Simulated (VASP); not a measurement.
# Cd2SeS (P6/mmm) in VASP: single point with PBE

Aim: the single point of Cd2SeS with PBE.

Program: VASP 6.6.1. These are calculated values, not measurements. Logs are shortened: lines on timing, memory, paths and dates and some standing lists are left out, and cuts for length are marked.

## (1) The cell of the first run

It takes space group P6/mmm (No. 191, hexagonal). Conventional cell: a = 4.017 Å, b = 4.017 Å, c = 7.606 Å, α = 90.00°, β = 90.00°, γ = 120.00°. Cd (site symmetry 6mm) has 1 S at 1.82 Å and 1 Se at 1.98 Å within 2.4 Å. Se (site symmetry 6/mmm) has 2 Cd at 1.98 Å within 2.6 Å. S (site symmetry 6/mmm) has 2 Cd at 1.82 Å within 2.4 Å.

The cell was generated, and may not be a known phase.

## (2) Single point, PBE

Contents of INCAR:

```
SYSTEM = Cd2SeS
PREC     = Accurate       ! precision mode
ENCUT    = 500            ! plane-wave cutoff, eV
EDIFF    = 1E-6           ! SCF threshold, eV
ISMEAR   = 0              ! smearing method
SIGMA    = 0.1            ! smearing width, eV
LREAL    = .FALSE.        ! projectors in reciprocal space
LASPH    = .TRUE.         ! aspherical terms in the spheres
NELM     = 120            ! most SCF steps
ALGO     = Normal         ! electronic algorithm
ISIF     = 2              ! what is computed and relaxed
LWAVE    = .FALSE.        ! write WAVECAR
LCHARG   = .FALSE.        ! write CHGCAR
GGA      = PE             ! functional
NBANDS   = 26             ! bands
GGA_COMPAT= .FALSE.
```

Contents of KPOINTS:

```
regular mesh
0
G
  6 6 2
  0 0 0
```

Contents of POSCAR:

```
Cd2SeS
1.0
    4.0170511600      0.0000000000      0.0000000000
   -2.0085255800      3.4788683500      0.0000000000
    0.0000000000      0.0000000000      7.6062255100
Cd Se S
2 1 1
Direct
    0.0000000000      0.0000000000      0.2397299100
    0.0000000000      0.0000000000      0.7602700900
    0.0000000000      0.0000000000      0.5000000000
    0.0000000000      0.0000000000      0.0000000000
```

Potentials or basis: VASP PAW PBE potentials, release 64 (Cd, Se, S).

Run with:

```bash
> cat potpaw_PBE.64/Cd/POTCAR potpaw_PBE.64/Se/POTCAR potpaw_PBE.64/S/POTCAR > POTCAR
> mpirun -np 1 vasp_std > vasp.out
```

OUTCAR:

```text
SYSTEM = Cd2SeS
   PREC = Accurate
   ENCUT = 500
   EDIFF = 1E-6
   ISMEAR = 0
   LREAL = .FALSE.
   LASPH = .TRUE.
   NELM = 120
   ISIF = 2
   GGA = PE

 ion  position               nearest neighbor table
   1  0.000  0.000  0.240-   4 1.82   3 1.98   2 3.65
   2  0.000  0.000  0.760-   4 1.82   3 1.98   1 3.65
   3  0.000  0.000  0.500-   1 1.98   2 1.98
   4  0.000  0.000  0.000-   1 1.82   2 1.82

  LATTYP: Found a hexagonal cell.
 ALAT       =     4.0170511600
 C/A-ratio  =     1.8934848492

  Lattice vectors:

 A1 = (   4.0170511600,   0.0000000000,   0.0000000000)
 A2 = (  -2.0085255800,   3.4788683500,   0.0000000000)
 A3 = (   0.0000000000,   0.0000000000,   7.6062255100)

Analysis of symmetry for initial positions (statically):
=====================================================================
 Subroutine PRICEL returns:
 Original cell was already a primitive cell.

 Routine SETGRP: Setting up the symmetry group for a
 hexagonal supercell.

 Subroutine GETGRP returns: Found 24 space group operations
 (whereof 24 operations were pure point group operations)
 out of a pool of 24 trial point group operations.

The static configuration has the point symmetry D_6h.

Analysis of symmetry for dynamics (positions and initial velocities):
=====================================================================
 Subroutine PRICEL returns:
 Original cell was already a primitive cell.

 Routine SETGRP: Setting up the symmetry group for a
 hexagonal supercell.

 Subroutine GETGRP returns: Found 24 space group operations
 (whereof 24 operations were pure point group operations)
 out of a pool of 24 trial point group operations.

The dynamic configuration has the point symmetry D_6h.

 Subroutine INISYM returns: Found 24 space group operations
 (whereof 24 operations are pure point group operations),
 and found     1 'primitive' translations

----------------------------------------------------------------------------------------

                                     Primitive cell

  volume of cell :     106.2954

  direct lattice vectors                    reciprocal lattice vectors
     4.017051160  0.000000000  0.000000000     0.248938826  0.143724898  0.000000000
    -2.008525580  3.478868350  0.000000000     0.000000000  0.287449797  0.000000000
     0.000000000  0.000000000  7.606225510     0.000000000  0.000000000  0.131471253

  length of vectors
     4.017051160  4.017051158  7.606225510     0.287449797  0.287449797  0.131471253

  position of ions in fractional coordinates (direct lattice)
     0.000000000  0.000000000  0.239729910
     0.000000000  0.000000000  0.760270090
     0.000000000  0.000000000  0.500000000
     0.000000000  0.000000000  0.000000000

  ion indices of the primitive-cell ions
   primitive index   ion index
                 1           1
                 2           2
                 3           3
                 4           4

----------------------------------------------------------------------------------------

 KPOINTS: regular mesh

Automatic generation of k-mesh.
 Grid dimensions read from file:
 generate k-points for:    6    6    2

 Generating k-lattice:

  Cartesian coordinates                     Fractional coordinates (reciprocal lattice)
     0.041489804  0.023954150  0.000000000     0.166666667  0.000000000  0.000000000
     0.000000000  0.047908299  0.000000000     0.000000000  0.166666667  0.000000000
     0.000000000  0.000000000  0.065735627     0.000000000  0.000000000  0.500000000

  Length of vectors
     0.047908299  0.047908299  0.065735627

  Shift w.r.t. Gamma in fractional coordinates (k-lattice)
     0.000000000  0.000000000  0.000000000

 Subroutine IBZKPT returns following result:
 ===========================================

 Found     14 irreducible k-points:

 Following reciprocal coordinates:
            Coordinates               Weight
  0.000000  0.000000  0.000000      1.000000
  0.166667 -0.000000  0.000000      6.000000
  0.333333  0.000000  0.000000      6.000000
  0.500000  0.000000  0.000000      3.000000
  0.166667  0.166667  0.000000      6.000000
  0.333333  0.166667  0.000000     12.000000
  0.333333  0.333333  0.000000      2.000000
  0.000000  0.000000  0.500000      1.000000
  0.166667 -0.000000  0.500000      6.000000
  0.333333  0.000000  0.500000      6.000000
  0.500000  0.000000  0.500000      3.000000
  0.166667  0.166667  0.500000      6.000000
  0.333333  0.166667  0.500000     12.000000
  0.333333  0.333333  0.500000      2.000000
   k-points           NKPTS =     14   k-points in BZ     NKDIM =     14   number of bands    NBANDS=     26
   number of dos      NEDOS =    301   number of ions     NIONS =      4
   total plane-waves  NPLWV =  50400
   dimension x,y,z NGX =    30 NGY =   30 NGZ =   56
   dimension x,y,z NGXF=    60 NGYF=   60 NGZF=  112
   ions per type =               2   1   1
   NGX,Y,Z   is equivalent  to a cutoff of  12.42, 12.42, 12.24 a.u.
   NGXF,Y,Z  is equivalent  to a cutoff of  24.83, 24.83, 24.48 a.u.
 SYSTEM =  Cd2SeS
   PREC   = accura    normal or accurate (medium, high low for compatibility)
   ISTART =      0    job   : 0-new  1-cont  2-samecut
   ICHARG =      2    charge: 1-file 2-atom 10-const
   ISPIN  =      1    spin polarized calculation?
   LNONCOLLINEAR =      F non collinear calculations
   LSORBIT =      F    spin-orbit coupling
   LASPH  =      T    aspherical Exc in radial PAW
   ENCUT  =  500.0 eV  36.75 Ry    6.06 a.u.   7.32  7.32 13.87*2*pi/ulx,y,z
   NELM   =    120;   NELMIN=  2; NELMDL= -5     # of ELM steps
   EDIFF  = 0.1E-05   stopping-criterion for ELM
   LREAL  =      F    real-space projection
   EDIFFG = 0.1E-04   stopping-criterion for IOM
   NSW    =      0    number of steps for IOM
   IBRION =     -1    ionic relax: 0-MD 1-quasi-New 2-CG
   NFREE  =      0    steps in history (QN), initial steepest desc. (CG)
   ISIF   =      2    stress and relaxation
   ISYM   =      2    0-nonsym 1-usesym 2-fastsym
   POTIM  = 0.5000    time-step for ionic-motion
   TEBEG  =    0.0;   TEEND  =   0.0 temperature during run
   PSTRESS=    0.0 pullay stress
   NELECT =      36.0000    total number of electrons
   NUPDOWN=      -1.0000    fix difference up-down
   EMIN   =  10.00;   EMAX   =-10.00  energy-range for DOS
   EFERMI =   0.00;   METHOD = LEGACY
   ISMEAR =     0;   SIGMA  =   0.10  broadening in eV -4-tet -1-fermi 0-gaus
   EFERMI_NEDOS =   21; number of points for ismear=-14 and -15
   IALGO  =     38    algorithm
   IMIX   =      4    mixing-type and parameters
     AMIX     =   0.40;   BMIX     =  1.00
     AMIX_MAG =   1.60;   BMIX_MAG =  1.00
  volume/ion in A,a.u.               =      26.57       179.33
  Fermi-wavevector in a.u.,A,eV,Ry     =   1.141136  2.156435 17.717395  1.302192
  Thomas-Fermi vector in A             =   2.277837
   LORBIT       =      0    0 simple, 1 ext, 2 COOP (PROOUT), +10 PAW based schemes
   GGA     = PE    functional components
   LHFCALC =     F    Hartree Fock is set to
   AEXX    =    0.0000 exact exchange contribution
   IVDW    =     0    specifies the selected vdW correction
   LEPSILON=     F    determine dielectric tensor
   LRPA    =     F    only Hartree local field effects (RPA)
 non-spin polarized calculation
 Gauss-broadening in eV      SIGMA  =   0.10
  energy-cutoff  :      500.00
  volume of cell :      106.30
 maximum number of plane-waves:      2740
 NGX is ok and might be reduce to    30
   NGX = 15   NGY = 15   NGZ = 27

 number of electron      36.0000005 magnetization

 Free energy of the ion-electron system (eV)
  ---------------------------------------------------
  ext. energy  EPLUGINS =         0.00000000
  ---------------------------------------------------
  free energy    TOTEN  =         2.65267542 eV

  energy without entropy =        2.65350196  energy(sigma->0) =        2.65308869

 E-fermi :   2.3614     XC(G=0):  -8.7529

 val. band max:        2.2429855665   @ k =   0.0000   0.0000   0.0000
 cond. band min:       2.4922997130   @ k =   0.5000   0.0000   0.0000
 fundamental gap:      0.2493141465
 Fermi energy:         2.3614364788

 k-point     1 :       0.0000    0.0000    0.0000
  band No.  band energies     occupation
      1     -14.8527      2.00000
      2     -11.5941      2.00000
      3     -11.5124      2.00000
      4      -9.1023      2.00000
      5      -9.1023      2.00000
      6      -8.6561      2.00000
[... 18 lines left out ...]
     25      10.2467      0.00000
     26      10.2467      0.00000

 k-point     2 :       0.1667   -0.0000    0.0000
  band No.  band energies     occupation
      1     -14.8266      2.00000
      2     -11.5921      2.00000
      3     -11.4466      2.00000
      4      -9.1339      2.00000
      5      -9.1102      2.00000
      6      -8.6699      2.00000
[... 18 lines left out ...]
     25      10.4364      0.00000
     26      10.6279      0.00000

 k-point     3 :       0.3333    0.0000    0.0000
  band No.  band energies     occupation
      1     -14.7740      2.00000
      2     -11.5882      2.00000
      3     -11.3055      2.00000
      4      -9.2044      2.00000
      5      -9.1258      2.00000
      6      -8.6972      2.00000
[... 18 lines left out ...]
     25      10.3391      0.00000
     26      10.9207      0.00000

 k-point     4 :       0.5000    0.0000    0.0000
  band No.  band energies     occupation
      1     -14.7474      2.00000
      2     -11.5862      2.00000
      3     -11.2294      2.00000
      4      -9.2441      2.00000
      5      -9.1336      2.00000
      6      -8.7106      2.00000
[... 18 lines left out ...]
     25      10.0425      0.00000
     26      10.8394      0.00000
[... 206 lines left out ...]
      1     -14.2291      2.00000
      2     -13.5586      2.00000
      3      -9.0143      2.00000
      4      -8.9652      2.00000
      5      -8.9073      2.00000
      6      -8.8552      2.00000
[... 18 lines left out ...]
     25       9.6289      0.00000
     26       9.7169      0.00000

 k-point    13 :       0.3333    0.1667    0.5000
  band No.  band energies     occupation
      1     -14.1927      2.00000
      2     -13.5104      2.00000
      3      -9.0447      2.00000
      4      -8.9845      2.00000
      5      -8.9231      2.00000
      6      -8.8716      2.00000
[... 18 lines left out ...]
     25       9.4392      0.00000
     26       9.6559      0.00000

 k-point    14 :       0.3333    0.3333    0.5000
  band No.  band energies     occupation
      1     -14.1805      2.00000
      2     -13.4944      2.00000
      3      -9.0230      2.00000
      4      -9.0230      2.00000
      5      -8.9033      2.00000
      6      -8.9033      2.00000
[... 18 lines left out ...]
     25      10.0639      0.00000
     26      10.0639      0.00000

------------------------ aborting loop because EDIFF is reached ----------------------------------------

  FORCE on cell =-STRESS in cart. coord.  units (eV):
  Direction    XX          YY          ZZ          XY          YZ          ZX
  --------------------------------------------------------------------------------------
  -------------------------------------------------------------------------------------
  Total        2.5323310      2.5323310    119.0992072      0.0000000     -0.0000000      0.0000000
  in kB       38.1695028     38.1695027   1795.1671752      0.0000000     -0.0000000      0.0000000
  external PRESSURE =     623.8353935 kB  Pullay stress =       0.0000000 kB

 VOLUME and BASIS-vectors are now :
 -----------------------------------------------------------------------------
  energy-cutoff  :      500.00
  volume of cell :      106.30
      direct lattice vectors                 reciprocal lattice vectors
     4.017051160  0.000000000  0.000000000     0.248938826  0.143724898  0.000000000
    -2.008525580  3.478868350  0.000000000     0.000000000  0.287449797  0.000000000
     0.000000000  0.000000000  7.606225510     0.000000000  0.000000000  0.131471253

 POSITION                                       TOTAL-FORCE (eV/Angst)
 -----------------------------------------------------------------------------------
      0.00000      0.00000      1.82344         0.000000      0.000000      5.193640
      0.00000      0.00000      5.78279        -0.000000      0.000000     -5.193640
      0.00000      0.00000      3.80311         0.000000     -0.000000      0.000000
      0.00000      0.00000      0.00000         0.000000     -0.000000      0.000000
 -----------------------------------------------------------------------------------
    total drift:                                0.000000      0.000000      0.000000

  FREE ENERGIE OF THE ION-ELECTRON SYSTEM (eV)
  ---------------------------------------------------
  free  energy   TOTEN  =         2.6526754243 eV

  energy  without entropy=        2.6535019603  energy(sigma->0) =        2.65308869
```

Wall time 32 s (1 thread of Intel Xeon 8481C, shared host); peak memory 0.22 GiB.

What came out:

| Property | Result |
| --- | --- |
| Free energy | 2.6527 eV |
| Pressure | 62.4 GPa |
| Largest force | 5.194 eV/Å |
| Band gap on the k mesh | 0.25 eV (least direct gap 0.68 eV) |

Forces in eV/Å, atoms in the order of the input:
```
Cd   0.000  0.000  5.194
Cd   0.000  0.000 -5.194
Se   0.000  0.000  0.000
S    0.000  0.000  0.000
```

Levels at points of the mesh, in eV from the valence-band top:
```csv
k point,band 16,band 17,band 18,band 19,band 20,band 21
"(0.00, 0.00, 0.00)",-2.53,0.00,0.00,1.01,4.87,5.37
"(0.50, 0.00, 0.00)",-3.00,-1.90,-0.43,0.25,2.97,4.03
"(0.00, 0.00, 0.50)",-1.83,-1.06,-1.06,4.01,4.17,5.89
"(0.50, 0.00, 0.50)",-3.58,-2.25,-1.62,2.61,2.63,5.01
```

Caveat: the stress differs along the axes, from 4 to 180 GPa; semilocal functionals underestimate gaps, and a narrow one can read as zero; forces of over 1 eV/Å act on the atoms, so gaps and moduli don't describe the material at rest. A k mesh can miss the band edges.
